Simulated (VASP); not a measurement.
# Ag4W4C3 (an interface model) in VASP: work function with PBE

Aim: the work function of Ag4W4C3 (an interface model) with PBE.

All numbers are computed with VASP 6.6.1; they aren't measurements. Logs are shortened: lines on timing, memory, paths and dates and some standing lists are left out, and cuts for length are marked.

### 1 The crystal as given

The cell holds a interface, 11 atoms: a = 2.923 Å, b = 2.923 Å, c = 30.949 Å, α = 90.00°, β = 90.00°, γ = 120.00°.

The cell was built by a generator and needn't be a form met in nature.

### 2 Work function, PBE

INCAR reads:

```
SYSTEM = Ag4W4C3
  PREC = Accurate
  ENCUT = 520
  EDIFF = 1E-6
  ISMEAR = 1
  SIGMA = 0.1
  LREAL = .FALSE.
  LASPH = .TRUE.
  NELM = 80
  ALGO = Fast
  ISIF = 2
  LWAVE = .FALSE.
  LCHARG = .TRUE.
  LDIPOL = .TRUE.
  IDIPOL = 3
  DIPOL = 0.5 0.5 0.463
  GGA = PE
  LVHAR = .TRUE.
  LVACPOTAV = .TRUE.
  KPAR = 4
```

KPOINTS reads:

```
regular mesh
0
G
  13 13 1
  0 0 0
```

POSCAR reads:

```
Ag4W4C3
1.0
    1.4613884900      2.5311991400      0.0000000000
   -2.9227769700      0.0000000000      0.0000000000
    0.0000000000      0.0000000000     30.9490871400
W C Ag
4 3 4
Direct
    0.0000000000      0.0000000000      0.1938667800
    0.0000000000      0.0000000000      0.2860254700
    0.0000000000      0.0000000000      0.3781841600
    0.0000000000      0.0000000000      0.4703428400
    0.6666670000      0.3333330000      0.2399461300
    0.6666670000      0.3333330000      0.3321048100
    0.6666670000      0.3333330000      0.4242635000
    0.0000000000      0.0000000000      0.5769695700
    0.6666670000      0.3333330000      0.6533574500
    0.3333330000      0.6666670000      0.7297453300
    1.0000000000      0.0000000000      0.8061332200
```

Potentials or basis: VASP PAW PBE potentials, release 64 (W_sv, C, Ag).

The run is started by

```sh
$ cat potpaw_PBE.64/W_sv/POTCAR potpaw_PBE.64/C/POTCAR potpaw_PBE.64/Ag/POTCAR > POTCAR
$ mpirun -np 4 vasp_std > vasp.out
```

OUTCAR:

```text
SYSTEM = Ag4W4C3
   PREC = Accurate
   ENCUT = 520
   EDIFF = 1E-6
   ISMEAR = 1
   LREAL = .FALSE.
   LASPH = .TRUE.
   NELM = 80
   ISIF = 2
   GGA = PE

 ion  position               nearest neighbor table
   1  0.000  0.000  0.194-   5 2.21   5 2.21   5 2.21   2 2.85
   2  0.000  0.000  0.286-   5 2.21   6 2.21   5 2.21   6 2.21   5 2.21   6 2.21   1 2.85   3 2.85

   3  0.000  0.000  0.378-   7 2.21   6 2.21   7 2.21   7 2.21   6 2.21   6 2.21   4 2.85   2 2.85

   4  0.000  0.000  0.470-   7 2.21   7 2.21   7 2.21   3 2.85   8 3.30
   5  0.667  0.333  0.240-   2 2.21   1 2.21   2 2.21   2 2.21   1 2.21   1 2.21
   6  0.667  0.333  0.332-   2 2.21   3 2.21   2 2.21   2 2.21   3 2.21   3 2.21
   7  0.667  0.333  0.424-   3 2.21   4 2.21   3 2.21   4 2.21   3 2.21   4 2.21
   8  0.000  0.000  0.577-   9 2.90   9 2.90   9 2.90   4 3.30
   9  0.667  0.333  0.653-  10 2.90   8 2.90  10 2.90   8 2.90   8 2.90  10 2.90
  10  0.333  0.667  0.730-   9 2.90   9 2.90  11 2.90  11 2.90  11 2.90   9 2.90
  11  0.000  0.000  0.806-  10 2.90  10 2.90  10 2.90

  LATTYP: Found a hexagonal cell.
 ALAT       =     2.9227770023
 C/A-ratio  =    10.5889320724

  Lattice vectors:

 A1 = (   1.4613884900,   2.5311991400,   0.0000000000)
 A2 = (  -2.9227769700,   0.0000000000,   0.0000000000)
 A3 = (   0.0000000000,   0.0000000000,  30.9490871400)

Analysis of symmetry for initial positions (statically):
=====================================================================
 Subroutine PRICEL returns:
 Original cell was already a primitive cell.

 Routine SETGRP: Setting up the symmetry group for a
 hexagonal supercell.

 Subroutine GETGRP returns: Found  6 space group operations
 (whereof  6 operations were pure point group operations)
 out of a pool of 24 trial point group operations.

The static configuration has the point symmetry C_3v.

Analysis of symmetry for dynamics (positions and initial velocities):
=====================================================================
 Subroutine PRICEL returns:
 Original cell was already a primitive cell.

 Routine SETGRP: Setting up the symmetry group for a
 hexagonal supercell.

 Subroutine GETGRP returns: Found  6 space group operations
 (whereof  6 operations were pure point group operations)
 out of a pool of 24 trial point group operations.

The dynamic configuration has the point symmetry C_3v.

 Subroutine INISYM returns: Found  6 space group operations
 (whereof  6 operations are pure point group operations),
 and found     1 'primitive' translations

----------------------------------------------------------------------------------------

                                     Primitive cell

  volume of cell :     228.9654

  direct lattice vectors                    reciprocal lattice vectors
     1.461388490  2.531199140  0.000000000     0.000000000  0.395069666  0.000000000
    -2.922776970  0.000000000  0.000000000    -0.342140372  0.197534834  0.000000000
     0.000000000  0.000000000 30.949087140     0.000000000  0.000000000  0.032311131

  length of vectors
     2.922777002  2.922776970 30.949087140     0.395069666  0.395069671  0.032311131

  position of ions in fractional coordinates (direct lattice)
     0.000000000  0.000000000  0.193866780
     0.000000000  0.000000000  0.286025470
     0.000000000  0.000000000  0.378184160
     0.000000000  0.000000000  0.470342840
     0.666667000  0.333333000  0.239946130
     0.666667000  0.333333000  0.332104810
     0.666667000  0.333333000  0.424263500
     0.000000000  0.000000000  0.576969570
     0.666667000  0.333333000  0.653357450
     0.333333000  0.666667000  0.729745330
     0.000000000  0.000000000  0.806133220

  ion indices of the primitive-cell ions
   primitive index   ion index
                 1           1
                 2           2
                 3           3
                 4           4
                 5           5
                 6           6
                 7           7
                 8           8
                 9           9
                10          10
                11          11

----------------------------------------------------------------------------------------

 KPOINTS: regular mesh

Automatic generation of k-mesh.
 Grid dimensions read from file:
 generate k-points for:   13   13    1

 Generating k-lattice:

  Cartesian coordinates                     Fractional coordinates (reciprocal lattice)
     0.000000000  0.030389974  0.000000000     0.076923077  0.000000000  0.000000000
    -0.026318490  0.015194987  0.000000000    -0.000000000  0.076923077  0.000000000
     0.000000000  0.000000000  0.032311131     0.000000000  0.000000000  1.000000000

  Length of vectors
     0.030389974  0.030389975  0.032311131

  Shift w.r.t. Gamma in fractional coordinates (k-lattice)
     0.000000000  0.000000000  0.000000000

 Subroutine IBZKPT returns following result:
 ===========================================

 Found     21 irreducible k-points:

 Following reciprocal coordinates:
            Coordinates               Weight
  0.000000  0.000000  0.000000      1.000000
  0.076923  0.000000  0.000000      6.000000
  0.153846  0.000000  0.000000      6.000000
  0.230769  0.000000  0.000000      6.000000
  0.307692  0.000000  0.000000      6.000000
  0.384615  0.000000  0.000000      6.000000
[... 13 lines left out ...]
  0.384615  0.230769  0.000000      6.000000
  0.307692  0.307692  0.000000      6.000000
   k-points           NKPTS =     21   k-points in BZ     NKDIM =     21   number of bands    NBANDS=     67
   number of dos      NEDOS =    301   number of ions     NIONS =     11
   total plane-waves  NPLWV = 138240
   dimension x,y,z NGX =    24 NGY =   24 NGZ =  240
   dimension x,y,z NGXF=    48 NGYF=   48 NGZF=  480
   ions per type =               4   3   4
   NGX,Y,Z   is equivalent  to a cutoff of  13.65, 13.65, 12.89 a.u.
   NGXF,Y,Z  is equivalent  to a cutoff of  27.30, 27.30, 25.78 a.u.
 SYSTEM =  Ag4W4C3
   PREC   = accura    normal or accurate (medium, high low for compatibility)
   ISTART =      0    job   : 0-new  1-cont  2-samecut
   ICHARG =      2    charge: 1-file 2-atom 10-const
   ISPIN  =      1    spin polarized calculation?
   LNONCOLLINEAR =      F non collinear calculations
   LSORBIT =      F    spin-orbit coupling
   LASPH  =      T    aspherical Exc in radial PAW
   ENCUT  =  520.0 eV  38.22 Ry    6.18 a.u.   5.43  5.43 57.54*2*pi/ulx,y,z
   NELM   =     80;   NELMIN=  2; NELMDL= -5     # of ELM steps
   EDIFF  = 0.1E-05   stopping-criterion for ELM
   LREAL  =      F    real-space projection
   EDIFFG = 0.1E-04   stopping-criterion for IOM
   NSW    =      0    number of steps for IOM
   IBRION =     -1    ionic relax: 0-MD 1-quasi-New 2-CG
   NFREE  =      0    steps in history (QN), initial steepest desc. (CG)
   ISIF   =      2    stress and relaxation
   ISYM   =      2    0-nonsym 1-usesym 2-fastsym
   POTIM  = 0.5000    time-step for ionic-motion
   TEBEG  =    0.0;   TEEND  =   0.0 temperature during run
   PSTRESS=    0.0 pullay stress
   NELECT =     112.0000    total number of electrons
   NUPDOWN=      -1.0000    fix difference up-down
   EMIN   =  10.00;   EMAX   =-10.00  energy-range for DOS
   EFERMI =   0.00;   METHOD = LEGACY
   ISMEAR =     1;   SIGMA  =   0.10  broadening in eV -4-tet -1-fermi 0-gaus
   EFERMI_NEDOS =   21; number of points for ismear=-14 and -15
   IALGO  =     68    algorithm
   IMIX   =      4    mixing-type and parameters
     AMIX     =   0.40;   BMIX     =  1.00
     AMIX_MAG =   1.60;   BMIX_MAG =  1.00
  volume/ion in A,a.u.               =      20.82       140.47
  Fermi-wavevector in a.u.,A,eV,Ry     =   1.289905  2.437566 22.638103  1.663854
  Thomas-Fermi vector in A             =   2.421769
   LORBIT       =      0    0 simple, 1 ext, 2 COOP (PROOUT), +10 PAW based schemes
   GGA     = PE    functional components
   LHFCALC =     F    Hartree Fock is set to
   AEXX    =    0.0000 exact exchange contribution
   IVDW    =     0    specifies the selected vdW correction
   LEPSILON=     F    determine dielectric tensor
   LRPA    =     F    only Hartree local field effects (RPA)
 non-spin polarized calculation
 RMM-DIIS sequential band-by-band and
 Methfessel and Paxton  Order N= 1 SIGMA  =   0.10
  energy-cutoff  :      520.00
  volume of cell :      228.97
 maximum number of plane-waves:      6283
 NGX is ok and might be reduce to    24
   NGX = 11   NGY = 11   NGZ =115

 dipolmoment           0.000000      0.000000      0.006298 electrons x Angstroem

 number of electron     112.0000016 magnetization

 dipolmoment           0.000000      0.000000     -0.022373 electrons x Angstroem

 Free energy of the ion-electron system (eV)
  ---------------------------------------------------
  ext. energy  EPLUGINS =         0.00000000
  ---------------------------------------------------
  free energy    TOTEN  =       -87.81794026 eV

  energy without entropy =      -87.81659100  energy(sigma->0) =      -87.81749050

 E-fermi :   4.8252     XC(G=0):  -9.2478

 val. band max:        4.7883506930   @ k =   0.1538   0.0000   0.0000
 cond. band min:       4.8469796131   @ k =   0.0769   0.0000   0.0000
 fundamental gap:      0.0586289200
 Fermi energy:         4.8251672747

 k-point     1 :       0.0000    0.0000    0.0000
  band No.  band energies     occupation
      1     -69.6099      2.00000
      2     -69.5835      2.00000
      3     -69.5210      2.00000
      4     -69.4646      2.00000
      5     -34.2484      2.00000
      6     -34.0483      2.00000
[... 59 lines left out ...]
     66       7.2902      0.00000
     67       7.5106      0.00000
[... 1398 lines left out ...]
     66       9.1832      0.00000
     67       9.6715      0.00000

------------------------ aborting loop because EDIFF is reached ----------------------------------------

  FORCE on cell =-STRESS in cart. coord.  units (eV):
  Direction    XX          YY          ZZ          XY          YZ          ZX
  --------------------------------------------------------------------------------------
  -------------------------------------------------------------------------------------
  Total       -5.9637889     -5.9637891     -5.3336607     -0.0000000      0.0000000      0.0000000
  in kB      -41.7314053    -41.7314064    -37.3221050     -0.0000001      0.0000000      0.0000000
  external PRESSURE =     -40.2616389 kB  Pullay stress =       0.0000000 kB

 VOLUME and BASIS-vectors are now :
 -----------------------------------------------------------------------------
  energy-cutoff  :      520.00
  volume of cell :      228.97
      direct lattice vectors                 reciprocal lattice vectors
     1.461388490  2.531199140  0.000000000     0.000000000  0.395069666  0.000000000
    -2.922776970  0.000000000  0.000000000    -0.342140372  0.197534834  0.000000000
     0.000000000  0.000000000 30.949087140     0.000000000  0.000000000  0.032311131

 POSITION                                       TOTAL-FORCE (eV/Angst)
 -----------------------------------------------------------------------------------
      0.00000      0.00000      6.00000         0.000000      0.000000      1.130323
      0.00000      0.00000      8.85223         0.000000      0.000000     -0.345111
      0.00000      0.00000     11.70445         0.000000     -0.000000      0.267243
      0.00000      0.00000     14.55668         0.000000      0.000000     -0.522660
      0.00000      1.68747      7.42611         0.000000      0.000000     -0.799488
      0.00000      1.68747     10.27834        -0.000000     -0.000000     -0.000903
      0.00000      1.68747     13.13057        -0.000000      0.000000      0.824199
      0.00000      0.00000     17.85668         0.000000      0.000000     -0.638060
      0.00000      1.68747     20.22082         0.000000     -0.000000      0.018079
     -1.46139      0.84373     22.58495         0.000000     -0.000000     -0.003897
      0.00000      0.00000     24.94909         0.000000      0.000000      0.070275
 -----------------------------------------------------------------------------------
    total drift:                               -0.000998     -0.000577      0.000092

  FREE ENERGIE OF THE ION-ELECTRON SYSTEM (eV)
  ---------------------------------------------------
  free  energy   TOTEN  =       -87.8179402570 eV

  energy  without entropy=      -87.8165909985  energy(sigma->0) =      -87.81749050

 vacuum level on the upper side and lower side of the slab         9.103         9.661
```

Wall time 5.4 min (4 MPI ranks of Intel Xeon 6975P-C (Granite Rapids), shared host); peak memory 0.52 GiB.

Results:

```
Free energy                     : -87.8179 eV
Largest force                   : 1.130 eV/Å
Band gap on the k mesh          : none (metal or under the smearing width)
Work function of the upper face : 4.28 eV
Work function of the lower face : 4.84 eV
```

Forces in eV/Å, atoms in the order of the input:
```
W    0.000  0.000  1.130
W    0.000  0.000 -0.345
W    0.000  0.000  0.267
W    0.000  0.000 -0.523
C    0.000  0.000 -0.799
C    0.000  0.000 -0.001
C    0.000  0.000  0.824
Ag   0.000  0.000 -0.638
Ag   0.000  0.000  0.018
Ag   0.000  0.000 -0.004
Ag   0.000  0.000  0.070
```

Levels at points of the mesh, in eV from the Fermi level:
| k point | band 54 | band 55 | band 56 | band 57 | band 58 | band 59 | band 60 | band 61 |
| --- | --- | --- | --- | --- | --- | --- | --- | --- |
| (0.00, 0.00, 0.00) | -1.05 | -0.70 | -0.70 | -0.35 | -0.35 | -0.27 | 0.10 | 0.40 |

The run has no spin-orbit coupling, so splittings on W are missing.
